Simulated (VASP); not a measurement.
All values below come from vdW-DF2, VASP's PBE PAW potentials (set 64) (plane waves; VASP).

Input for VASP

**POSCAR**
```
TiC
1
    0.0000000000     2.2031191323     2.2031191323
    2.2031191323     0.0000000000     2.2031191323
    2.2031191323     2.2031191323     0.0000000000
Ti C
1 1
Direct
  0.0000000000   0.0000000000   0.0000000000
  0.5000000000   0.5000000000   0.5000000000
```

**KPOINTS**
```
k-points along high-symmetry lines
15
Line-mode
Reciprocal
  0.000000   0.000000   0.000000 ! GAMMA
  0.500000   0.000000   0.500000 ! X

  0.500000   0.000000   0.500000 ! X
  0.625000   0.250000   0.625000 ! U

  0.375000   0.375000   0.750000 ! K
  0.000000   0.000000   0.000000 ! GAMMA

  0.000000   0.000000   0.000000 ! GAMMA
  0.500000   0.500000   0.500000 ! L

  0.500000   0.500000   0.500000 ! L
  0.500000   0.250000   0.750000 ! W

  0.500000   0.250000   0.750000 ! W
  0.500000   0.000000   0.500000 ! X
```

INCAR:
```
AGGAC=0.0
ALGO=Normal
EDIFF=1E-7
ENCUT=520
GGA=ML
ICHARG=11
ISMEAR=0
LASPH=T
LCHARG=F
LMAXMIX=4
LORBIT=11
LREAL=F
LUSE_VDW=T
LWAVE=F
NELM=100
PREC=Accurate
SIGMA=0.05
SYSTEM=TiC
ZAB_VDW=-1.8867
```

POTCAR, in this order: Ti_sv C (PBE.64 set). Program: vasp_std. Read from the step before: CHGCAR.

Output of the run:

### OSZICAR
```
       N       E                     dE             d eps       ncg     rms          rms(c)
DAV:   1     0.123697152944E+03    0.12370E+03   -0.88023E+03  2164   0.163E+03
DAV:   2    -0.182390178837E+01   -0.12552E+03   -0.12042E+03  2328   0.379E+02
DAV:   3    -0.105246063195E+02   -0.87007E+01   -0.81559E+01  3128   0.921E+01
DAV:   4    -0.107925257363E+02   -0.26792E+00   -0.26116E+00  2716   0.151E+01
DAV:   5    -0.108042348796E+02   -0.11709E-01   -0.11706E-01  3004   0.265E+00
DAV:   6    -0.108044349655E+02   -0.20009E-03   -0.20009E-03  2708   0.300E-01
DAV:   7    -0.108044381434E+02   -0.31779E-05   -0.31765E-05  3084   0.313E-02
DAV:   8    -0.108044381733E+02   -0.29993E-07   -0.31202E-07  2136   0.318E-03
   1 F= -.10804438E+02 E0= -.10803706E+02  d E =-.146371E-02
```

**OUTCAR**
```
 val. band max:        9.1560137201   @ k =   0.5000   0.0536   0.5536

 cond. band min:       9.2083733376   @ k =   0.0714   0.0000   0.0714



 k-point     1 :       0.0000    0.0000    0.0000
  band No.  band energies     occupation
      1     -48.0789      2.00000
      2     -24.1136      2.00000
      3     -24.1136      2.00000
      4     -24.1136      2.00000
      5      -3.0903      2.00000
      6       9.5499      0.00000
      7       9.5499      0.00000
      8       9.5499      0.00000
      9      10.3849      0.00000
     10      10.3850      0.00000
     11      10.3955      0.00000
     12      10.3955      0.00000

 k-point     2 :       0.0357    0.0000    0.0357
  band No.  band energies     occupation
      1     -48.0779      2.00000
      2     -24.1184      2.00000
      3     -24.1153      2.00000
      4     -24.1153      2.00000
      5      -3.0552      2.00000
      6       9.4338      0.00000
      7       9.4338      0.00000
      8       9.5195      0.00000
      9       9.5695      0.00000
     10      10.3950      0.00000
     11      10.5391      0.00000
     12      10.5391      0.00000

 k-point     3 :       0.0714    0.0000    0.0714
  band No.  band energies     occupation
      1     -48.0753      2.00000
      2     -24.1321      2.00000
      3     -24.1202      2.00000
      4     -24.1202      2.00000
      5      -2.9521      2.00000
      6       8.7570      2.00000
      7       9.2084      0.60029
      8       9.2084      0.60025
      9       9.4311      0.00000
     10      10.4248      0.00000
     11      10.8439      0.00000
     12      10.8439      0.00000

 k-point     4 :       0.1071    0.0000    0.1071
  band No.  band energies     occupation
      1     -48.0709      2.00000
      2     -24.1541      2.00000
      3     -24.1282      2.00000
      4     -24.1282      2.00000
      5      -2.7863      2.00000
      6       7.9787      2.00000
      7       8.9826      2.00000
...
```

The density is held fixed in this step, so its total energy and stress have no physical meaning. The Fermi level and occupations come from the k-points of the path alone. The bands cross the Fermi level (band 6 is empty at Γ and filled at k-point 3), so this is a metal, and the printed "val. band max" and "cond. band min" don't enclose a real gap.

The compound is TiC in the rock salt structure. It was relaxed first, which changed the volume by +5 %.
